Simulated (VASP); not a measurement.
# ZrPbO3 (Pm-3m) in VASP: single point with PBEsol

Aim: the single point of ZrPbO3 with PBEsol.

Program: VASP 6.6.1. These are calculated values, not measurements. Logs are shortened: lines on timing, memory, paths and dates and some standing lists are left out, and cuts for length are marked.

## (1) The cell of the first run

The structure is cubic, space group Pm-3m (No. 221). Conventional cell: a = 4.141 Å, b = 4.141 Å, c = 4.141 Å, α = 90.00°, β = 90.00°, γ = 90.00°. Pb (site symmetry m-3m) has 12 O at 2.93 Å and 8 Zr at 3.59 Å within 3.9 Å. Zr (site symmetry m-3m) has 6 O at 2.07 Å within 2.7 Å. Within 2.7 Å of O (site symmetry 4/mmm) lie 2 Zr at 2.07 Å.

## (2) Single point, PBEsol

INCAR

```
SYSTEM = ZrPbO3
PREC = Accurate
ENCUT = 600
EDIFF = 1E-6
ISMEAR = 0
SIGMA = 0.02
LREAL = .FALSE.
LASPH = .TRUE.
NELM = 120
ALGO = Normal
ISIF = 2
LWAVE = .FALSE.
LCHARG = .FALSE.
GGA = PS
NBANDS = 30
GGA_COMPAT = .FALSE.
```

KPOINTS

```
regular mesh
0
G
  8 8 8
  0 0 0
```

POSCAR

```
ZrPbO3
1.0
    4.1411442472      0.0000000000      0.0000000000
    0.0000000000      4.1411442472      0.0000000000
    0.0000000000      0.0000000000      4.1411442472
Pb Zr O
1 1 3
Direct
    0.0000000000      0.0000000000      0.0000000000
    0.5000000000      0.5000000000      0.5000000000
    0.5000000000      0.5000000000      0.0000000000
    0.0000000000      0.5000000000      0.5000000000
    0.5000000000      0.0000000000      0.5000000000
```

Potentials or basis: VASP PAW PBE potentials, release 64 (Pb_d, Zr_sv, O).

On the command line:

```
cat potpaw_PBE.64/Pb_d/POTCAR potpaw_PBE.64/Zr_sv/POTCAR potpaw_PBE.64/O/POTCAR > POTCAR
mpirun -np 1 vasp_std > vasp.out
```

OUTCAR:

```text
SYSTEM = ZrPbO3
   PREC = Accurate
   ENCUT = 600
   EDIFF = 1E-6
   ISMEAR = 0
   LREAL = .FALSE.
   LASPH = .TRUE.
   NELM = 120
   ISIF = 2
   GGA = PS

 ion  position               nearest neighbor table
   1  0.000  0.000  0.000-   3 2.93   4 2.93   5 2.93   4 2.93   5 2.93   3 2.93   4 2.93   4 2.93
                             3 2.93   5 2.93   5 2.93   3 2.93   2 3.59   2 3.59   2 3.59   2 3.59
   2  0.500  0.500  0.500-   3 2.07   4 2.07   5 2.07   3 2.07   5 2.07   4 2.07   1 3.59   1 3.59
                             1 3.59   1 3.59   1 3.59   1 3.59   1 3.59   1 3.59
   3  0.500  0.500  0.000-   2 2.07   2 2.07   1 2.93   1 2.93   1 2.93   1 2.93
   4  0.000  0.500  0.500-   2 2.07   2 2.07   1 2.93   1 2.93   1 2.93   1 2.93
   5  0.500  0.000  0.500-   2 2.07   2 2.07   1 2.93   1 2.93   1 2.93   1 2.93

  LATTYP: Found a simple cubic cell.
 ALAT       =     4.1411442472

  Lattice vectors:

 A1 = (   4.1411442472,   0.0000000000,   0.0000000000)
 A2 = (   0.0000000000,   4.1411442472,   0.0000000000)
 A3 = (   0.0000000000,   0.0000000000,   4.1411442472)

Analysis of symmetry for initial positions (statically):
=====================================================================
 Subroutine PRICEL returns:
 Original cell was already a primitive cell.

 Routine SETGRP: Setting up the symmetry group for a
 simple cubic supercell.

 Subroutine GETGRP returns: Found 48 space group operations
 (whereof 48 operations were pure point group operations)
 out of a pool of 48 trial point group operations.

The static configuration has the point symmetry O_h .

Analysis of symmetry for dynamics (positions and initial velocities):
=====================================================================
 Subroutine PRICEL returns:
 Original cell was already a primitive cell.

 Routine SETGRP: Setting up the symmetry group for a
 simple cubic supercell.

 Subroutine GETGRP returns: Found 48 space group operations
 (whereof 48 operations were pure point group operations)
 out of a pool of 48 trial point group operations.

The dynamic configuration has the point symmetry O_h .

 Subroutine INISYM returns: Found 48 space group operations
 (whereof 48 operations are pure point group operations),
 and found     1 'primitive' translations

----------------------------------------------------------------------------------------

                                     Primitive cell

  volume of cell :      71.0168

  direct lattice vectors                    reciprocal lattice vectors
     4.141144247  0.000000000  0.000000000     0.241479152  0.000000000  0.000000000
     0.000000000  4.141144247  0.000000000     0.000000000  0.241479152  0.000000000
     0.000000000  0.000000000  4.141144247     0.000000000  0.000000000  0.241479152

  length of vectors
     4.141144247  4.141144247  4.141144247     0.241479152  0.241479152  0.241479152

  position of ions in fractional coordinates (direct lattice)
     0.000000000  0.000000000  0.000000000
     0.500000000  0.500000000  0.500000000
     0.500000000  0.500000000  0.000000000
     0.000000000  0.500000000  0.500000000
     0.500000000  0.000000000  0.500000000

  ion indices of the primitive-cell ions
   primitive index   ion index
                 1           1
                 2           2
                 3           3
                 4           4
                 5           5

----------------------------------------------------------------------------------------

 KPOINTS: regular mesh

Automatic generation of k-mesh.
 Grid dimensions read from file:
 generate k-points for:    8    8    8

 Generating k-lattice:

  Cartesian coordinates                     Fractional coordinates (reciprocal lattice)
     0.030184894  0.000000000  0.000000000     0.125000000  0.000000000  0.000000000
     0.000000000  0.030184894  0.000000000     0.000000000  0.125000000  0.000000000
     0.000000000  0.000000000  0.030184894     0.000000000  0.000000000  0.125000000

  Length of vectors
     0.030184894  0.030184894  0.030184894

  Shift w.r.t. Gamma in fractional coordinates (k-lattice)
     0.000000000  0.000000000  0.000000000

 Subroutine IBZKPT returns following result:
 ===========================================

 Found     35 irreducible k-points:

 Following reciprocal coordinates:
            Coordinates               Weight
  0.000000  0.000000  0.000000      1.000000
  0.125000  0.000000  0.000000      6.000000
  0.250000  0.000000  0.000000      6.000000
  0.375000  0.000000  0.000000      6.000000
  0.500000  0.000000  0.000000      3.000000
  0.125000  0.125000  0.000000     12.000000
[... 16 lines left out ...]
  0.375000  0.375000  0.125000     24.000000
  0.500000  0.375000  0.125000     24.000000
 [... further k-points ...]
   k-points           NKPTS =     35   k-points in BZ     NKDIM =     35   number of bands    NBANDS=     30
   number of dos      NEDOS =    301   number of ions     NIONS =      5
   total plane-waves  NPLWV =  46656
   dimension x,y,z NGX =    36 NGY =   36 NGZ =   36
   dimension x,y,z NGXF=    72 NGYF=   72 NGZF=   72
   ions per type =               1   1   3
   NGX,Y,Z   is equivalent  to a cutoff of  14.45, 14.45, 14.45 a.u.
   NGXF,Y,Z  is equivalent  to a cutoff of  28.90, 28.90, 28.90 a.u.
 SYSTEM =  ZrPbO3
   PREC   = accura    normal or accurate (medium, high low for compatibility)
   ISTART =      0    job   : 0-new  1-cont  2-samecut
   ICHARG =      2    charge: 1-file 2-atom 10-const
   ISPIN  =      1    spin polarized calculation?
   LNONCOLLINEAR =      F non collinear calculations
   LSORBIT =      F    spin-orbit coupling
   LASPH  =      T    aspherical Exc in radial PAW
   ENCUT  =  600.0 eV  44.10 Ry    6.64 a.u.   8.27  8.27  8.27*2*pi/ulx,y,z
   NELM   =    120;   NELMIN=  2; NELMDL= -5     # of ELM steps
   EDIFF  = 0.1E-05   stopping-criterion for ELM
   LREAL  =      F    real-space projection
   EDIFFG = 0.1E-04   stopping-criterion for IOM
   NSW    =      0    number of steps for IOM
   IBRION =     -1    ionic relax: 0-MD 1-quasi-New 2-CG
   NFREE  =      0    steps in history (QN), initial steepest desc. (CG)
   ISIF   =      2    stress and relaxation
   ISYM   =      2    0-nonsym 1-usesym 2-fastsym
   POTIM  = 0.5000    time-step for ionic-motion
   TEBEG  =    0.0;   TEEND  =   0.0 temperature during run
   PSTRESS=    0.0 pullay stress
   NELECT =      44.0000    total number of electrons
   NUPDOWN=      -1.0000    fix difference up-down
   EMIN   =  10.00;   EMAX   =-10.00  energy-range for DOS
   EFERMI =   0.00;   METHOD = LEGACY
   ISMEAR =     0;   SIGMA  =   0.02  broadening in eV -4-tet -1-fermi 0-gaus
   EFERMI_NEDOS =   21; number of points for ismear=-14 and -15
   IALGO  =     38    algorithm
   IMIX   =      4    mixing-type and parameters
     AMIX     =   0.40;   BMIX     =  1.00
     AMIX_MAG =   1.60;   BMIX_MAG =  1.00
  volume/ion in A,a.u.               =      14.20        95.85
  Fermi-wavevector in a.u.,A,eV,Ry     =   1.395636  2.637369 26.501410  1.947799
  Thomas-Fermi vector in A             =   2.519068
   LORBIT       =      0    0 simple, 1 ext, 2 COOP (PROOUT), +10 PAW based schemes
   GGA     = PS    functional components
   LHFCALC =     F    Hartree Fock is set to
   AEXX    =    0.0000 exact exchange contribution
   IVDW    =     0    specifies the selected vdW correction
   LEPSILON=     F    determine dielectric tensor
   LRPA    =     F    only Hartree local field effects (RPA)
 non-spin polarized calculation
 Gauss-broadening in eV      SIGMA  =   0.02
  energy-cutoff  :      600.00
  volume of cell :       71.02
 maximum number of plane-waves:      2392
 NGX is ok and might be reduce to    36
   NGX = 17   NGY = 17   NGZ = 17

 number of electron      43.9999992 magnetization

 Free energy of the ion-electron system (eV)
  ---------------------------------------------------
  ext. energy  EPLUGINS =         0.00000000
  ---------------------------------------------------
  free energy    TOTEN  =       -41.10188329 eV

  energy without entropy =      -41.10188329  energy(sigma->0) =      -41.10188329

 E-fermi :   5.4903     XC(G=0): -11.2803

 val. band max:        5.4034037592   @ k =   0.5000   0.5000   0.0000
 cond. band min:       7.7337584422   @ k =   0.5000   0.0000   0.0000
 fundamental gap:      2.3303546830
 Fermi energy:         5.4902707292

 k-point     1 :       0.0000    0.0000    0.0000
  band No.  band energies     occupation
      1     -41.3390      2.00000
      2     -19.5825      2.00000
      3     -19.5825      2.00000
      4     -19.5825      2.00000
      5     -11.3341      2.00000
      6     -10.9182      2.00000
[... 22 lines left out ...]
     29      13.0628      0.00000
     30      13.0628      0.00000

 k-point     2 :       0.1250    0.0000    0.0000
  band No.  band energies     occupation
      1     -41.3384      2.00000
      2     -19.6291      2.00000
      3     -19.5814      2.00000
      4     -19.5814      2.00000
      5     -11.2632      2.00000
      6     -10.8951      2.00000
[... 22 lines left out ...]
     29      13.0910      0.00000
     30      13.6353      0.00000

 k-point     3 :       0.2500    0.0000    0.0000
  band No.  band energies     occupation
      1     -41.3370      2.00000
      2     -19.7376      2.00000
      3     -19.5789      2.00000
      4     -19.5789      2.00000
      5     -11.1482      2.00000
      6     -10.8325      2.00000
[... 22 lines left out ...]
     29      13.1442      0.00000
     30      14.7040      0.00000

 k-point     4 :       0.3750    0.0000    0.0000
  band No.  band energies     occupation
      1     -41.3355      2.00000
      2     -19.8410      2.00000
      3     -19.5764      2.00000
      4     -19.5764      2.00000
      5     -11.0698      2.00000
      6     -10.7544      2.00000
[... 22 lines left out ...]
     29      13.1827      0.00000
     30      15.4879      0.00000

 k-point     5 :       0.5000    0.0000    0.0000
  band No.  band energies     occupation
      1     -41.3349      2.00000
      2     -19.8825      2.00000
      3     -19.5754      2.00000
      4     -19.5754      2.00000
      5     -11.0414      2.00000
      6     -10.7136      2.00000
[... 22 lines left out ...]
     29      13.1957      0.00000
     30      15.7499      0.00000
[... 526 lines left out ...]
     29      14.5318      0.00000
     30      16.4608      0.00000

 k-point    22 :       0.5000    0.2500    0.1250
  band No.  band energies     occupation
      1     -41.3322      2.00000
      2     -19.8752      2.00000
      3     -19.7269      2.00000
      4     -19.6171      2.00000
      5     -10.8979      2.00000
      6     -10.4364      2.00000
[... 22 lines left out ...]
     29      14.5269      0.00000
     30      16.7362      0.00000

 k-point    23 :       0.3750    0.3750    0.1250
  band No.  band energies     occupation
      1     -41.3314      2.00000
      2     -19.8311      2.00000
      3     -19.8296      2.00000
      4     -19.6155      2.00000
      5     -10.9385      2.00000
      6     -10.3164      2.00000
[... 22 lines left out ...]
     29      14.6760      0.00000
     30      17.2990      0.00000

 k-point    24 :       0.5000    0.3750    0.1250
  band No.  band energies     occupation
      1     -41.3308      2.00000
      2     -19.8713      2.00000
      3     -19.8288      2.00000
      4     -19.6143      2.00000
      5     -10.9584      2.00000
      6     -10.3114      2.00000
[... 22 lines left out ...]
     29      14.6580      0.00000
     30      17.4059      0.00000

 [... further k-points ...]

------------------------ aborting loop because EDIFF is reached ----------------------------------------

  FORCE on cell =-STRESS in cart. coord.  units (eV):
  Direction    XX          YY          ZZ          XY          YZ          ZX
  --------------------------------------------------------------------------------------
  -------------------------------------------------------------------------------------
  Total        0.0513610      0.0513610      0.0513610      0.0000000     -0.0000000      0.0000000
  in kB        1.1587311      1.1587311      1.1587311      0.0000000     -0.0000000      0.0000000
  external PRESSURE =       1.1587311 kB  Pullay stress =       0.0000000 kB

 VOLUME and BASIS-vectors are now :
 -----------------------------------------------------------------------------
  energy-cutoff  :      600.00
  volume of cell :       71.02
      direct lattice vectors                 reciprocal lattice vectors
     4.141144247  0.000000000  0.000000000     0.241479152  0.000000000  0.000000000
     0.000000000  4.141144247  0.000000000     0.000000000  0.241479152  0.000000000
     0.000000000  0.000000000  4.141144247     0.000000000  0.000000000  0.241479152

 POSITION                                       TOTAL-FORCE (eV/Angst)
 -----------------------------------------------------------------------------------
      0.00000      0.00000      0.00000         0.000000      0.000000      0.000000
      2.07057      2.07057      2.07057         0.000000      0.000000      0.000000
      2.07057      2.07057      0.00000         0.000000      0.000000      0.000000
      0.00000      2.07057      2.07057         0.000000      0.000000      0.000000
      2.07057      0.00000      2.07057         0.000000      0.000000      0.000000
 -----------------------------------------------------------------------------------
    total drift:                                0.000000      0.000000      0.000000

  FREE ENERGIE OF THE ION-ELECTRON SYSTEM (eV)
  ---------------------------------------------------
  free  energy   TOTEN  =       -41.1018832947 eV

  energy  without entropy=      -41.1018832947  energy(sigma->0) =      -41.10188329
```

It took 2.5 min on 1 thread of Intel Xeon 8259CL, shared host; peak memory 0.26 GiB.

What came out:

```
Free energy            : -41.1019 eV
Pressure               : 0.1 GPa
Band gap on the k mesh : 2.33 eV (least direct gap 2.36 eV)
```

Caveat: the PAW data sets were made with another functional, which shifts forces and pressure a little; spin-orbit coupling is left out, which moves the levels of the heavy elements. A k mesh can miss the band edges.
